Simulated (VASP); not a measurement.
A convergence study with VASP on FeO (space group no. 225 when undisturbed): a few settings are varied, all else stays as given below, so the limit is that of these other settings. One atom is moved off its site, so that forces are finite.

```
FeO
1.0
    4.31701     2.15850     2.15850
    2.15850     4.31701     2.15850
    2.15850     2.15850     4.31701
Fe O
2 2
Cartesian
  0.02886   0.02886   0.02886
  4.31701   4.31701   4.31701
  2.15850   2.15850   2.15850
  6.47551   6.47551   6.47551
```
Starting moments (μB, in the order of the record's atoms Fe Fe O O): 4.0 -4.0 0.0 0.0.

Calculation: PBEsol GGA, VASP's PBE PAW potentials (set 64) (plane waves; VASP 6.6.1). The last row used: 400 eV cut-off, 9×9×9 Γ-centred mesh, Fermi-Dirac smearing of 0.020 eV, potentials Fe O.

```csv
setting,E extrapolated to zero smearing (eV/atom),pressure (GPa),largest force (eV/Å),moment (μB),irreducible k-points
SIGMA = 1.0,-7.9119,-15.85,0.284,-0.004,85
SIGMA = 0.5,-7.9201,-14.33,0.391,-0.002,85
SIGMA = 0.2,-7.9089,-15.15,0.477,-0.001,85
SIGMA = 0.1,-7.9033,-15.97,0.498,-0.001,85
SIGMA = 0.02,-7.9017,-16.26,0.485,-0.004,85
```

VASP warned of too few bands at SIGMA = 1.0; SIGMA = 0.5.

Left out are rungs that failed or repeat a setting and relaxations that didn't move; long series are thinned to 24 rows.

The structure is a typed FeO crystal (space group no. 225). The cell was not relaxed at this level, it is distorted from the ideal structure.
